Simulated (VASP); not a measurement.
Input of a VASP 6.6.1 run:

Contents of INCAR:

```
  PREC = Accurate
  ENCUT = 520
  EDIFF = 1E-7
  ISMEAR = 0
  SIGMA = 0.05
  LREAL = F
  LASPH = T
  NELM = 80
  ALGO = Normal
  ISIF = 2
  LWAVE = F
  LCHARG = F
  GGA = PE
  NBANDS = 16
```

Contents of KPOINTS:

```
regular mesh
0
Gamma
  12 12 12
```

File POSCAR:

```
ThN
1.0
    3.2080799889      0.0000000000      0.0000000000
    0.0000000000      3.2080799889      0.0000000000
    0.0000000000      0.0000000000      3.2080799889
Th N
1 1
Direct
    0.0000000000      0.0000000000      0.0000000000
    0.5000000000      0.5000000000      0.5000000000
```

Potentials or basis: VASP PAW PBE potentials, release 64 (Th, N).

Run with:

```sh
$ cat potpaw_PBE.64/Th/POTCAR potpaw_PBE.64/N/POTCAR > POTCAR
$ mpirun -np 1 vasp_std > vasp.out
```

(1) Estimate the pressure.

(2) Estimate the band gap on the k mesh.

Results:

(1) -9.3 GPa.

(2) none (metal or under the smearing width).

Caveat: spin-orbit coupling is left out, which moves the levels of the heavy elements.

The PBE single point behind this (2 atoms in its input) took 37 s of wall time on one MPI rank of Intel Xeon Platinum 8375C (Ice Lake). The host was shared with other jobs, which can slow a run.
